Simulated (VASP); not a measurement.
Computed with PBEsol GGA, VASP's PBE PAW potentials (set 64) (plane waves; VASP 6.6.1).

Input for VASP

**KPOINTS**
```
k-points along high-symmetry lines
7
Line-mode
Reciprocal
  0.000000   0.000000   0.000000 ! GAMMA
  0.500000   0.000000   0.000000 ! X

  0.500000   0.000000   0.000000 ! X
  0.500000   0.500000   0.000000 ! S

  0.500000   0.500000   0.000000 ! S
  0.000000   0.500000   0.000000 ! Y

  0.000000   0.500000   0.000000 ! Y
  0.000000   0.000000   0.000000 ! GAMMA

  0.000000   0.000000   0.000000 ! GAMMA
  0.000000   0.000000   0.500000 ! Z

  0.000000   0.000000   0.500000 ! Z
  0.500000   0.000000   0.500000 ! U

  0.500000   0.000000   0.500000 ! U
  0.500000   0.500000   0.500000 ! R

  0.500000   0.500000   0.500000 ! R
  0.000000   0.500000   0.500000 ! T

  0.000000   0.500000   0.500000 ! T
  0.000000   0.000000   0.500000 ! Z

  0.500000   0.000000   0.000000 ! X
  0.500000   0.000000   0.500000 ! U

  0.000000   0.500000   0.000000 ! Y
  0.000000   0.500000   0.500000 ! T

  0.500000   0.500000   0.000000 ! S
  0.500000   0.500000   0.500000 ! R
```

POSCAR:
```
Cd2SnO4
9.9546850
  0.5611546245   0.0000000000   0.0000000000
  0.0000000000   0.9999999596   0.0000000000
  0.0000000000   0.0000000000   0.3221485087
Cd Sn O
4 2 8
Cartesian
  0.0338868724   0.3235826368   0.1610742543
  0.5272677521   0.6764173228   0.1610742543
  0.3144641846   0.1764173430   0.1610742543
  0.2466904399   0.8235826166   0.1610742543
  0.5611546245   0.9999999596   0.0000000000
  0.2805773122   0.4999999798   0.0000000000
  0.0758856695   0.8071987834   0.3221485087
  0.4852689550   0.1928011762   0.0000000000
  0.3564629817   0.6928011560   0.3221485087
  0.2046916427   0.3071988036   0.0000000000
  0.1478951194   0.5396072859   0.1610742543
  0.4132595051   0.4603926737   0.1610742543
  0.4284724316   0.9603926535   0.1610742543
  0.1326821928   0.0396073061   0.1610742543
```

### INCAR
```
# general
SYSTEM   =  Cd2SnO4
PREC     =  Accurate
ENCUT    =  520   # plane-wave cut-off (eV)
LREAL    =  Auto
LASPH    =  .True.
ICHARG   =  11   # fixed density

# electronic loop
EDIFF    =  1E-7   # SCF stop (eV)
NELM     =  100   # most electronic steps
ALGO     =  Normal   # blocked Davidson
LMAXMIX  =  4   # l cut-off of mixed one-centre charges

# smearing
ISMEAR   =  0
SIGMA    =  0.05   # width (eV)

# functional
GGA      =  PS

# output
LWAVE    =  .False.
LCHARG   =  .False.
LORBIT   =  11   # lm-projected
```

POTCAR, in this order: Cd Sn_d O (PBE.64 set). Program: vasp_std. Read from the step before: CHGCAR.

The run wrote:

**OUTCAR**
```
 ion  position               nearest neighbor table
   1  0.060  0.324  0.500-  12 2.26   8 2.34   8 2.34  10 2.34  10 2.34  11 2.43   3 3.15   3 3.15
                             6 3.42   6 3.42   2 3.58   5 3.61   5 3.61
   2  0.940  0.676  0.500-  11 2.26   7 2.34   7 2.34   9 2.34   9 2.34  12 2.43   4 3.15   4 3.15
                             6 3.42   6 3.42   1 3.58   5 3.61   5 3.61
   3  0.560  0.176  0.500-  14 2.26  10 2.34  10 2.34   8 2.34   8 2.34  13 2.43   1 3.15   1 3.15
                             5 3.42   5 3.42   4 3.58   6 3.61   6 3.61
   4  0.440  0.824  0.500-  13 2.26   9 2.34   9 2.34   7 2.34   7 2.34  14 2.43   2 3.15   2 3.15
                             5 3.42   5 3.42   3 3.58   6 3.61   6 3.61
   5  0.000  0.000  0.000-   7 2.06   8 2.06  13 2.11  14 2.11  13 2.11  14 2.11   3 3.42   4 3.42
                             3 3.42   4 3.42   1 3.61   2 3.61   1 3.61   2 3.61
   6  0.500  0.500  0.000-   9 2.06  10 2.06  11 2.11  12 2.11  11 2.11  12 2.11   1 3.42   2 3.42
                             1 3.42   2 3.42   3 3.61   4 3.61   3 3.61   4 3.61
   7  0.135  0.807  0.000-   5 2.06   2 2.34   2 2.34   4 2.34   4 2.34
   8  0.865  0.193  0.000-   5 2.06   1 2.34   1 2.34   3 2.34   3 2.34
   9  0.635  0.693  0.000-   6 2.06   4 2.34   4 2.34   2 2.34   2 2.34
  10  0.365  0.307  0.000-   6 2.06   3 2.34   3 2.34   1 2.34   1 2.34
  11  0.264  0.540  0.500-   6 2.11   6 2.11   2 2.26   1 2.43
  12  0.736  0.460  0.500-   6 2.11   6 2.11   1 2.26   2 2.43
  13  0.764  0.960  0.500-   5 2.11   5 2.11   4 2.26   3 2.43
  14  0.236  0.040  0.500-   5 2.11   5 2.11   3 2.26   4 2.43
  LATTYP: Found a simple orthorhombic cell.
 ALAT       =     3.2068869269
 B/A-ratio  =     1.7419128426
 C/A-ratio  =     3.1041582770
 Subroutine PRICEL returns:
 Original cell was already a primitive cell.
 Subroutine GETGRP returns: Found  8 space group operations
The static configuration has the point symmetry C_2h.
 The point group associated with its full space group is D_2h.
The dynamic configuration has the point symmetry C_2h.
 Subroutine INISYM returns: Found  8 space group operations
   k-points           NKPTS =     84   k-points in BZ     NKDIM =     84   number of bands    NBANDS=     74
   number of dos      NEDOS =    301   number of ions     NIONS =     14
   total plane-waves  NPLWV =  80640
   dimension x,y,z NGX =    42 NGY =   80 NGZ =   24
   dimension x,y,z NGXF=    84 NGYF=  160 NGZF=   48
   ions per type =               4   2   8
   PREC   = accura    normal or accurate (medium, high low for compatibility)
   ISTART =      0    job   : 0-new  1-cont  2-samecut
   ICHARG =     11    charge: 1-file 2-atom 10-const
   ISPIN  =      1    spin polarized calculation?
   LNONCOLLINEAR =      F non collinear calculations
   LSORBIT =      F    spin-orbit coupling
   INIWAV =      1    electr: 0-lowe 1-rand  2-diag
   ENCUT  =  520.0 eV  38.22 Ry    6.18 a.u.  10.39 18.51  5.96*2*pi/ulx,y,z
   NELM   =    100;   NELMIN=  2; NELMDL= -5     # of ELM steps
   EDIFF  = 0.1E-06   stopping-criterion for ELM
   LREAL  =      T    real-space projection
   NLSPLINE    = F    spline interpolate recip. space projectors
   LMAXMIX     =    4 max onsite mixed and CHGCAR
   VOSKOWN=      0    Vosko Wilk Nusair interpolation
   EDIFFG = 0.1E-05   stopping-criterion for IOM
   NSW    =      0    number of steps for IOM
   NBLOCK =      1;   KBLOCK =      1    inner block; outer block
   IBRION =     -1    ionic relax: 0-MD 1-quasi-New 2-CG
   NFREE  =      0    steps in history (QN), initial steepest desc. (CG)
   ISIF   =      2    stress and relaxation
   ISYM   =      2    0-nonsym 1-usesym 2-fastsym
   TEIN   =    0.0    initial temperature
   TEBEG  =    0.0;   TEEND  =   0.0 temperature during run
   SMASS  =  -3.00    Nose mass-parameter (am)
   PSTRESS=    0.0 pullay stress
   NELECT =     124.0000    total number of electrons
   EFERMI =   0.00;   METHOD = LEGACY
   ISMEAR =     0;   SIGMA  =   0.05  broadening in eV -4-tet -1-fermi 0-gaus
   IALGO  =     38    algorithm
   LDIAG  =      T    sub-space diagonalisation (order eigenvalues)
   IMIX   =      4    mixing-type and parameters
     AMIX     =   0.40;   BMIX     =  1.00
     AMIX_MAG =   1.60;   BMIX_MAG =  1.00
     AMIN     =   0.10
   GGA     = PS    functional components
   VOSKOWN =     0    Vosko Wilk Nusair interpolation
   LHFCALC =     F    Hartree Fock is set to
...
```

### OSZICAR
```
       N       E                     dE             d eps       ncg     rms          rms(c)
DAV:   1     0.166499939463E+04    0.16650E+04   -0.60474E+04 13960   0.222E+03
DAV:   2     0.210484768164E+03   -0.14545E+04   -0.13936E+04 13072   0.692E+02
DAV:   3    -0.532191871294E+02   -0.26370E+03   -0.25398E+03 13618   0.230E+02
DAV:   4    -0.726452331114E+02   -0.19426E+02   -0.19084E+02 14216   0.677E+01
DAV:   5    -0.733108833356E+02   -0.66565E+00   -0.66314E+00 14654   0.128E+01
DAV:   6    -0.733360048985E+02   -0.25122E-01   -0.25109E-01 16692   0.237E+00
DAV:   7    -0.733367228973E+02   -0.71800E-03   -0.71793E-03 16268   0.345E-01
DAV:   8    -0.733367418181E+02   -0.18921E-04   -0.18920E-04 17280   0.469E-02
DAV:   9    -0.733367419921E+02   -0.17393E-06   -0.17378E-06 14016   0.449E-03
DAV:  10    -0.733367419987E+02   -0.66011E-08   -0.64022E-08  9536   0.768E-04
   1 F= -.73336742E+02 E0= -.73336742E+02  d E =-.170575E-10
```

File OUTCAR:
```
 val. band max:        3.2565780756   @ k =   0.0000   0.1667   0.5000

 cond. band min:       3.6988451424   @ k =   0.0000   0.0000   0.0000



 k-point     1 :       0.0000    0.0000    0.0000
  band No.  band energies     occupation
      1     -17.1372      2.00000
      2     -17.1370      2.00000
      3     -16.5945      2.00000
      4     -16.5927      2.00000
      5     -16.5431      2.00000
      6     -16.5431      2.00000
      7     -16.4342      2.00000
      8     -16.4325      2.00000
      9     -16.3442      2.00000
     10     -16.3442      2.00000
     11     -14.7510      2.00000
     12     -14.4434      2.00000
     13     -13.7084      2.00000
     14     -13.4902      2.00000
     15     -13.4133      2.00000
     16     -13.1629      2.00000
     17     -12.3404      2.00000
     18     -12.2595      2.00000
     19      -4.0044      2.00000
     20      -3.7423      2.00000
     21      -3.6564      2.00000
     22      -3.5058      2.00000
     23      -3.4970      2.00000
     24      -3.3626      2.00000
     25      -3.3120      2.00000
     26      -3.2689      2.00000
     27      -3.2637      2.00000
     28      -3.0618      2.00000
     29      -2.9330      2.00000
     30      -2.9246      2.00000
     31      -2.8740      2.00000
     32      -2.8069      2.00000
     33      -2.7532      2.00000
     34      -2.6416      2.00000
     35      -2.6363      2.00000
     36      -2.5735      2.00000
     37      -2.5445      2.00000
     38      -2.5416      2.00000
     39      -2.1252      2.00000
     40      -1.8943      2.00000
     41      -0.8719      2.00000
     42      -0.2190      2.00000
     43       0.0005      2.00000
     44       0.1027      2.00000
     45       0.1406      2.00000
     46       0.3410      2.00000
     47       0.3684      2.00000
     48       0.6213      2.00000
     49       0.7331      2.00000
     50       1.8512      2.00000
     51       2.0988      2.00000
     52       2.0996      2.00000
...
```

The density is held fixed in this step, so its total energy and stress have no physical meaning. Unless said otherwise, spin-orbit coupling is left out, though it shifts the bands of the heavy elements here.

The structure comes from a computed database's Cd2SnO4 entry (Pbam); how it stands against other phases isn't given here. It was relaxed first.
